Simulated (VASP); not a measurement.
Wanted: the native input for a VASP 6.6.1 run.

| Quantity | Value |
| --- | --- |
| Task | single point |
| Functional | PBE |
| Potentials or basis | VASP PAW PBE potentials, release 64 (Mo_sv, Se, Ru_pv, Ir) |
| Cutoff | 520 eV |
| k mesh | 3 × 3 × 2 |
| Occupations | fermi-dirac, width 0.1 eV |
| Spin | no spin polarisation |
| Dipole correction | no |
| Further INCAR settings | ALGO = Fast; EDIFF = 1e-06; NBANDS = 40 |

The structure of Mo2IrRuSe2 (a cell with a defect) lies in POSCAR:

```
Mo2IrRuSe2
1.0
    5.0439680000     -0.0461230000      0.0919190000
   -0.0444410000      4.9044450000      0.0572480000
    0.1550310000      0.1002090000      8.7065720000
Mo Se Ru Ir
2 2 1 1
Direct
    1.0147206478      0.9848274937      0.5861617510
    0.4970614193      0.4552371189      0.4149383014
    0.0094104175      0.0462756647      0.0328172574
    0.4583780937      0.5804311000      0.9867413747
    0.0442470779      0.5026269468      0.2775857669
    0.4560887958      0.0267585109      0.7016589196
```

The cell was built by a generator and needn't be a form met in nature.

The input as run:

INCAR

```
ALGO = Fast
EDIFF = 1E-6
ENCUT = 520
GGA = PE
ISIF = 2
ISMEAR = -1
LASPH = True
LCHARG = False
LREAL = False
LWAVE = False
NBANDS = 40
NELM = 100
PREC = Accurate
SIGMA = 0.1
```

KPOINTS

```
k-points
0
Gamma
  3 3 2
```

Potentials or basis: VASP PAW PBE potentials, release 64 (Mo_sv, Se, Ru_pv, Ir).

Run with:

```sh
$ cat potpaw_PBE.64/Mo_sv/POTCAR potpaw_PBE.64/Se/POTCAR potpaw_PBE.64/Ru_pv/POTCAR potpaw_PBE.64/Ir/POTCAR > POTCAR
$ mpirun -np 1 vasp_std > vasp.out
```

It gave:

```json
{"Pressure": "-18.9 GPa", "Largest force": "1.675 eV/Å", "Band gap on the k mesh": "none (metal or under the smearing width)"}
```

Caveat: the k mesh is coarse (spacing up to 0.43 Å⁻¹), so the values aren't converged; so large a pressure means that the cell lies far from this level's equilibrium, or that cutoff or potentials fall short.

It took 2.3 min on 1 thread of AMD EPYC 9R45 96-Core Processor (Zen 5), on a shared host, peak memory 0.34 GiB.
